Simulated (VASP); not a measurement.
All values below come from PBE GGA with D3 dispersion (Becke-Johnson damping), VASP's PBE PAW potentials (set 64) (plane waves; VASP).

VASP input:

File POSCAR:
```
TiN
2.1248170
  0.0000000000   0.9999998512   0.9999998512
  0.9999998512   0.0000000000   0.9999998512
  0.9999998512   0.9999998512   0.0000000000
Ti N
1 1
Cartesian
  0.0000000000   0.0000000000   0.0000000000
  0.9999998512   0.9999998512   0.9999998512
```

KPOINTS:
```
Automatic mesh
0
Gamma
15 15 15
0 0 0
```

**INCAR**
```
! general
SYSTEM   =  TiN
PREC     =  Accurate
ENCUT    =  520   ! plane-wave cut-off (eV)
LREAL    =  .False.   ! projection in real space or not
LASPH    =  .True.   ! aspherical one-centre terms

! electronic loop
EDIFF    =  1E-7   ! SCF stop (eV)
NELM     =  100   ! most electronic steps
ALGO     =  Normal
LMAXMIX  =  4   ! l cut-off of mixed one-centre charges

! smearing
ISMEAR   =  1   ! Methfessel-Paxton
SIGMA    =  0.1   ! width (eV)

! functional
GGA      =  PE   ! PBE
IVDW     =  12

! ions
ISIF     =  2   ! forces and stress, cell fixed

! output
LWAVE    =  .False.
LCHARG   =  .False.
```

POTCAR, in this order: Ti_sv N (PBE.64 set). Program: vasp_std.

### Question
Estimate the energy per atom (σ→0), dispersion energy, pressure, band gap (on the k-mesh).

### Answer

The energy per atom (σ→0) is -10284 meV/atom and the dispersion energy is -0.931 eV. The band gap (on the k-mesh) is none (metal, semimetal or under 0.01 eV) and the pressure is -8.19 GPa.

### OSZICAR
```
...
DAV:   9    -0.196429156128E+02    0.77733E-01   -0.20387E-01  3140   0.697E+00    0.112E+00
DAV:  10    -0.196386196260E+02    0.42960E-02   -0.76107E-02  3200   0.410E+00    0.541E-01
DAV:  11    -0.196370726487E+02    0.15470E-02   -0.74562E-03  3328   0.124E+00    0.134E-01
DAV:  12    -0.196369765043E+02    0.96144E-04   -0.96844E-04  4004   0.483E-01    0.363E-02
DAV:  13    -0.196369717251E+02    0.47792E-05   -0.11655E-04  3684   0.155E-01    0.132E-02
DAV:  14    -0.196369712804E+02    0.44466E-06   -0.63891E-06  3332   0.321E-02    0.216E-03
DAV:  15    -0.196369712594E+02    0.20985E-07   -0.59997E-07  3556   0.946E-03
   1 F= -.20567648E+02 E0= -.20567760E+02  d E =0.334516E-03
```

The compound is TiN in the rock salt structure. This cell is one point of a volume scan, at 1.03 of the reference volume. The electron count is odd and the run is not spin-polarised, which forces a metal.
